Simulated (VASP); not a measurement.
Computed with AM05 GGA, VASP's PBE PAW potentials (set 64) (plane waves; VASP).

VASP ran on this input.

POSCAR:
```
TiN
1
    0.0000000000     2.0579838435     2.0579838435
    2.0579838435     0.0000000000     2.0579838435
    2.0579838435     2.0579838435     0.0000000000
Ti N
1 1
Direct
  0.0000000000   0.0000000000   0.0000000000
  0.5000000000   0.5000000000   0.5000000000
```

### KPOINTS
```
K-points
0
Gamma
15 15 15
0 0 0
```

### INCAR
```
! general
SYSTEM  = TiN
PREC    = Accurate
ENCUT   = 520
LREAL   = .FALSE.
LASPH   = .TRUE.

! electronic loop
EDIFF   = 1E-7
NELM    = 100
ALGO    = Normal
LMAXMIX = 4

! smearing
ISMEAR  = 1
SIGMA   = 0.1

! functional
GGA     = AM

! ions
ISIF    = 2

! output
LWAVE   = .FALSE.
LCHARG  = .FALSE.
```

POTCAR, in this order: Ti_sv N (PBE.64 set). Program: vasp_std.

Output

**OSZICAR**
```
       N       E                     dE             d eps       ncg     rms          rms(c)
DAV:   1     0.142949064070E+03    0.14295E+03   -0.89767E+03  2884   0.170E+03
DAV:   2    -0.125853518026E+02   -0.15553E+03   -0.14942E+03  3040   0.428E+02
DAV:   3    -0.244261117844E+02   -0.11841E+02   -0.11559E+02  3560   0.115E+02
DAV:   4    -0.249970329110E+02   -0.57092E+00   -0.55854E+00  3940   0.237E+01
DAV:   5    -0.250124559911E+02   -0.15423E-01   -0.15363E-01  3748   0.342E+00    0.212E+01
DAV:   6    -0.204203453488E+02    0.45921E+01   -0.27197E+01  3424   0.731E+01    0.713E+00
DAV:   7    -0.202372716899E+02    0.18307E+00   -0.24510E+00  3212   0.213E+01    0.584E+00
DAV:   8    -0.202746213299E+02   -0.37350E-01   -0.74425E-01  3040   0.126E+01    0.400E+00
DAV:   9    -0.202206332619E+02    0.53988E-01   -0.14310E-01  3020   0.628E+00    0.990E-01
DAV:  10    -0.202201319124E+02    0.50135E-03   -0.63220E-02  3128   0.400E+00    0.724E-01
DAV:  11    -0.202176209804E+02    0.25109E-02   -0.11297E-02  2988   0.178E+00    0.689E-02
DAV:  12    -0.202176086821E+02    0.12298E-04   -0.50740E-04  4512   0.315E-01    0.309E-02
DAV:  13    -0.202176117981E+02   -0.31160E-05   -0.55194E-05  3316   0.103E-01    0.459E-03
DAV:  14    -0.202176117265E+02    0.71600E-07   -0.16129E-06  3480   0.155E-02    0.170E-03
DAV:  15    -0.202176118829E+02   -0.15642E-06   -0.12069E-07  2048   0.523E-03    0.195E-03
DAV:  16    -0.202176117604E+02    0.12254E-06   -0.43014E-08  1528   0.340E-03    0.535E-04
DAV:  17    -0.202176117538E+02    0.65588E-08   -0.51296E-09  1500   0.814E-04
   1 F= -.20217612E+02 E0= -.20217670E+02  d E =0.174265E-03
```

OUTCAR:
```
------------------------ aborting loop because EDIFF is reached ----------------------------------------
  FORCE on cell =-STRESS in cart. coord.  units (eV):
  Direction    XX          YY          ZZ          XY          YZ          ZX
  --------------------------------------------------------------------------------------
  Total        2.2919815      2.2919815      2.2919815     -0.0000000      0.0000000      0.0000000
  in kB      210.6521089    210.6521089    210.6521089     -0.0000000      0.0000000      0.0000000
  external PRESSURE =     210.6521089 kB  Pullay stress =       0.0000000 kB
  volume of cell :       17.43
      direct lattice vectors                 reciprocal lattice vectors
     0.000000000  2.057983844  2.057983844    -0.242956232  0.242956232  0.242956232
     2.057983844  0.000000000  2.057983844     0.242956232 -0.242956232  0.242956232
     2.057983844  2.057983844  0.000000000     0.242956232  0.242956232 -0.242956232
 POSITION                                       TOTAL-FORCE (eV/Angst)
 -----------------------------------------------------------------------------------
      0.00000      0.00000      0.00000         0.000000      0.000000      0.000000
      2.05798      2.05798      2.05798         0.000000     -0.000000     -0.000000
 -----------------------------------------------------------------------------------
    total drift:                                0.000000     -0.000000     -0.000000
  FREE ENERGIE OF THE ION-ELECTRON SYSTEM (eV)
  ---------------------------------------------------
  free  energy   TOTEN  =       -20.2176117538 eV

  energy  without entropy=      -20.2177860187  energy(sigma->0) =      -20.21766984
```
(Selected blocks of OUTCAR.)

The compound is TiN in the rock salt structure. This cell is one point of a volume scan, at 0.94 of the reference volume. The electron count is odd and the run is not spin-polarised, which forces a metal.
